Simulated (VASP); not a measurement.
CaCl2, 3 atoms in the cell. Symmetry: P4/mmm, No. 123, tetragonal system. The conventional cell has a = 3.506 Å, b = 3.506 Å, c = 7.541 Å, α = 90.00°, β = 90.00°, γ = 90.00°. Ca (site symmetry 4/mmm) has 8 Cl at 2.93 Å as nearest neighbours. Cl (site symmetry 4mm) is surrounded by 4 Ca at 2.93 Å and 1 Cl at 3.11 Å. The cell was built by a generator and needn't be a form met in nature.

- Program: VASP 6.6.1
- Task: single point
- Functional: PBE
- Potentials or basis: VASP PAW PBE potentials, release 64 (Ca_sv, Cl)
- Cutoff: 520 eV
- k mesh: 6 × 6 × 4
- Occupations: gaussian, width 0.02 eV
- Spin: no spin polarisation
- Dipole correction: no
- Further INCAR settings: ALGO = Normal; EDIFF = 1e-06; NBANDS = 19

Potentials or basis: VASP PAW PBE potentials, release 64 (Ca_sv, Cl).

Run with:

```sh
$ cat potpaw_PBE.64/Ca_sv/POTCAR potpaw_PBE.64/Cl/POTCAR > POTCAR
$ mpirun -np 1 vasp_std > vasp.out
```

Hardware: 1 thread of AMD EPYC 7R43 64-Core Processor (Zen 3), with other jobs on the host.

Q: Estimate the wall time of this run.

A: It took 58 s on 1 thread of AMD EPYC 7R43 64-Core Processor (Zen 3), with other jobs on the host, peak memory 0.17 GiB. Counts: scf iterations 14, k points 30.
